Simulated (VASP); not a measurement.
VASP runs on Os (atoms displaced from the space group 194 structure) share one base input (PBE GGA, plane waves, VASP's PBE PAW potentials (set 64)) and change the settings named in each case.

### INCAR
```
! general
SYSTEM   =  Os
PREC     =  Accurate
ENCUT    =  300
LREAL    =  .FALSE.
LASPH    =  .TRUE.   ! aspherical one-centre terms

! electronic loop
EDIFF    =  1E-6   ! SCF stop (eV)
NELM     =  100   ! most electronic steps
ALGO     =  Normal
LMAXMIX  =  6   ! l cut-off of mixed one-centre charges

! smearing
ISMEAR   =  0   ! Gaussian
SIGMA    =  0.1   ! width (eV)

! functional
GGA      =  PE   ! PBE

! ions
ISIF     =  2

! output
LWAVE    =  .FALSE.
LCHARG   =  .FALSE.
```

**POSCAR**
```
Os
1
    2.7230030000     0.0000000000     0.0000000000
   -1.3615020000     2.3581900000     0.0000000000
    0.0000000000     0.0000000000     8.7612800000
Os
4
Direct
  0.0180190000  -0.0014300000  -0.0003100000
 -0.0098170000   0.0057300000   0.5059950000
  0.3234620000   0.6579430000   0.2480100000
  0.6683360000   0.3377570000   0.7463050000
```

File KPOINTS:
```
Automatic mesh
0
Gamma
7 7 2
0 0 0
```

POTCAR, in this order: Os (PBE.64 set). Program: vasp_std.

```json
[
 {"change": "base run", "E(σ→0) (eV/atom)": "-11.1093", "pressure (GPa)": "6.79", "largest force (eV/Å)": "1.185", "−TS (eV)": "-0.0203"},
 {"change": "GGA removed, POTCAR Os (LDA.64 set)", "E(σ→0) (eV/atom)": "-12.4904", "pressure (GPa)": "-10.69", "largest force (eV/Å)": "1.033", "−TS (eV)": "-0.0217"},
 {"change": "GGA_COMPAT = .FALSE., LNONCOLLINEAR = .TRUE., LSORBIT = .TRUE., MAGMOM = 0.0 0.0 0.0 0.0 0.0 0.0 0.0 0.0 0.0 0.0 0.0 0.0, program vasp_ncl", "E(σ→0) (eV/atom)": "-11.4396", "pressure (GPa)": "6.90", "largest force (eV/Å)": "1.164", "−TS (eV)": "-0.0239"},
 {"change": "KPOINTS 8×8×2 Γ-centred mesh", "E(σ→0) (eV/atom)": "-11.1582", "pressure (GPa)": "6.06", "largest force (eV/Å)": "1.279", "−TS (eV)": "-0.0148"}
]
```
 Energies of different potentials or functionals have different zeros.  Unless said otherwise, spin-orbit coupling is left out, though it shifts the bands of the heavy elements here. At 300 eV the pressure can carry a Pulay error. The 7×7×2 mesh is not converged: going to 8×8×2 moves the pressure and the largest force by more than spin-orbit coupling does, so those small spin-orbit shifts are not reliable.

Left out are runs that ran out of time, are held back, or changed the cell or the kind of run, fixed moments of cells without a moment, rows past the twelfth, gaps on odd meshes, pressures of charged cells and columns that move by less than the noise.

The structure was generated: Os was put into an ordered model structure, which need not be its known phase. The cell was not relaxed at this level, its atoms were moved at random. VASP warned that the highest band is occupied, so more bands are needed.
